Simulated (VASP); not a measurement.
## K$_{2}$Se in VASP 6.6.1, single-point calculation

INCAR

```
ENCUT = 500
ISIF = 2
EDIFF = 1E-7
IBRION = -1
LCHARG = .FALSE.
GGA = PE
SIGMA = 0.02
LREAL = .FALSE.
LWAVE = .FALSE.
NBANDS = 19
PREC = Accurate
NSW = 0
ISMEAR = -1
NELM = 120
LASPH = .TRUE.
```

KPOINTS

```
KPOINTS created by Atomic Simulation Environment
0
Gamma
6 6 6
0 0 0
```

POSCAR

```
Se K
 1.0000000000000000
     0.0000000000000000    3.8981060132000001    3.8981060132000001
     3.8981060132000001    0.0000000000000000    3.8981060132000001
     3.8981060132000001    3.8981060132000001    0.0000000000000000
 Se  K
   1   2
Cartesian
  0.0000000000000000  0.0000000000000000  0.0000000000000000
  1.9490530066000000  1.9490530066000000  1.9490530066000000
  5.8471590198000012  5.8471590198000012  5.8471590198000012
```

The recommended PBE PAW datasets give the neutral cell 24 valence electrons.

Command

```
mpirun -np 1 vasp_std
```

OSZICAR

```
N       E                     dE             d eps       ncg     rms          rms(c)
DAV:   1     0.152317348056E+03    0.15232E+03   -0.10665E+04   608   0.105E+03
DAV:   2     0.273960910889E+01   -0.14958E+03   -0.14549E+03   667   0.293E+02
DAV:   3    -0.963273464684E+01   -0.12372E+02   -0.12331E+02  1042   0.660E+01
DAV:   4    -0.997242850153E+01   -0.33969E+00   -0.33946E+00   874   0.101E+01
DAV:   5    -0.998747683325E+01   -0.15048E-01   -0.15048E-01   962   0.137E+00    0.459E+00
DAV:   6    -0.898924960337E+01    0.99823E+00   -0.23277E+00   786   0.540E+00    0.372E+00
DAV:   7    -0.889257140073E+01    0.96678E-01   -0.93028E-01   775   0.282E+00    0.240E+00
DAV:   8    -0.892216948198E+01   -0.29598E-01   -0.21551E-01   702   0.173E+00    0.726E-01
DAV:   9    -0.891101251823E+01    0.11157E-01   -0.57440E-02   706   0.661E-01    0.320E-01
DAV:  10    -0.891549796088E+01   -0.44854E-02   -0.71225E-03   671   0.304E-01    0.878E-02
DAV:  11    -0.891572895563E+01   -0.23099E-03   -0.32086E-03   750   0.166E-01    0.587E-02
DAV:  12    -0.891599734771E+01   -0.26839E-03   -0.93860E-04   665   0.905E-02    0.291E-02
DAV:  13    -0.891596028444E+01    0.37063E-04   -0.43599E-04   789   0.556E-02    0.109E-02
DAV:  14    -0.891596100954E+01   -0.72509E-06   -0.10359E-05   796   0.144E-02    0.302E-03
DAV:  15    -0.891596175433E+01   -0.74479E-06   -0.22113E-06   637   0.566E-03    0.295E-03
DAV:  16    -0.891596170563E+01    0.48699E-07   -0.15499E-07   762   0.157E-03
   1 F= -.89159617E+01 E0= -.89159617E+01  d E =-.455703E-11
```

From OUTCAR

```
k-points           NKPTS =     16   k-points in BZ     NKDIM =     16   number of bands    NBANDS=     19

   NELECT =      24.0000    total number of electrons

   dimension x,y,z NGX =    40 NGY =   40 NGZ =   40
   dimension x,y,z NGXF=    80 NGYF=   80 NGZF=   80

  energy-cutoff  :      500.00
  volume of cell :      118.47
      direct lattice vectors                 reciprocal lattice vectors
     0.000000000  3.898106013  3.898106013    -0.128267420  0.128267420  0.128267420
     3.898106013  0.000000000  3.898106013     0.128267420 -0.128267420  0.128267420
     3.898106013  3.898106013  0.000000000     0.128267420  0.128267420 -0.128267420

 k-points in reciprocal lattice and weights: KPOINTS created by Atomic Simulation Env
   0.00000000  0.00000000  0.00000000       0.005
   0.16666667  0.00000000  0.00000000       0.037
   0.33333333  0.00000000  0.00000000       0.037
   0.50000000  0.00000000  0.00000000       0.019
   0.16666667  0.16666667  0.00000000       0.028
   0.33333333  0.16666667  0.00000000       0.111
   0.50000000  0.16666667  0.00000000       0.111
  -0.33333333  0.16666667  0.00000000       0.111
   ...

 E-fermi :  -0.2650

 k-point     1 :       0.0000    0.0000    0.0000
  band No.  band energies     occupation
      1     -30.2077      2.00000
      2     -30.1629      2.00000
      3     -13.7698      2.00000
      4     -13.7698      2.00000
      5     -13.7698      2.00000
      6     -13.6146      2.00000
      7     -13.6146      2.00000
      8     -13.6146      2.00000
      9     -10.7606      2.00000
     10      -0.8726      2.00000
     11      -0.8726      2.00000
     12      -0.8726      2.00000
     13       1.2763      0.00000
     14       4.5301      0.00000
     15       4.5301      0.00000
     16       6.4062      0.00000
     17       6.4062      0.00000
     18       6.4062      0.00000
     19       6.7563      0.00000

 k-point     2 :       0.1667    0.0000    0.0000
  band No.  band energies     occupation
      1     -30.2046      2.00000
      2     -30.1658      2.00000
      3     -13.7653      2.00000
      4     -13.7606      2.00000
      5     -13.7606      2.00000
      6     -13.6408      2.00000
      7     -13.6260      2.00000
      8     -13.6260      2.00000
      9     -10.7262      2.00000
     10      -1.0811      2.00000
     11      -0.8519      2.00000
     12      -0.8519      2.00000
     13       1.8155      0.00000
     14       4.5353      0.00000
     15       4.5353      0.00000
     16       5.8147      0.00000
     17       6.3054      0.00000
     18       6.5221      0.00000
     19       6.5228      0.00000

 k-point     3 :       0.3333    0.0000    0.0000
  band No.  band energies     occupation
      1     -30.1962      2.00000
      2     -30.1738      2.00000
      3     -13.7590      2.00000
      4     -13.7344      2.00000
      5     -13.7344      2.00000
      6     -13.6883      2.00000
      7     -13.6565      2.00000
      8     -13.6565      2.00000
      9     -10.6602      2.00000
     10      -1.3261      2.00000
     11      -0.8107      2.00000
     12      -0.8107      2.00000
     13       2.8059      0.00000
     14       4.6148      0.00000
     15       4.6148      0.00000
     16       4.7094      0.00000
     17       6.1514      0.00000
     18       6.4109      0.00000
     19       6.4109      0.00000

 ...

  Total       -0.1939959     -0.1939959     -0.1939959     -0.0000000     -0.0000000      0.0000000
  in kB       -2.6236874     -2.6236874     -2.6236874     -0.0000000     -0.0000000      0.0000000
  external PRESSURE =      -2.6236874 kB  Pullay stress =       0.0000000 kB

 POSITION                                       TOTAL-FORCE (eV/Angst)
 -----------------------------------------------------------------------------------
      0.00000      0.00000      0.00000        -0.000000     -0.000000     -0.000000
      1.94905      1.94905      1.94905         0.000000      0.000000     -0.000000
      5.84716      5.84716      5.84716        -0.000000     -0.000000      0.000000
 -----------------------------------------------------------------------------------
    total drift:                               -0.000000     -0.000000      0.000000

  FREE ENERGIE OF THE ION-ELECTRON SYSTEM (eV)
  ---------------------------------------------------
  free  energy   TOTEN  =        -8.9159617056 eV

  energy  without entropy=       -8.9159617056  energy(sigma->0) =       -8.91596171
```

It converged. Results: gap between bands v and c on the k mesh 2.05 eV; least direct gap on the k mesh 2.15 eV; pressure -0.3 GPa. Band v is the last that the valence electrons fill when counted band by band, and c is the next.

On sound settings PBE gives a gap of 2.05 eV on its mesh and a pressure of -0.3 GPa for the intended cell.

The run took about 35 s on one core of a shared host (Intel Xeon Platinum 8488C) and held 0.25 GiB at most.
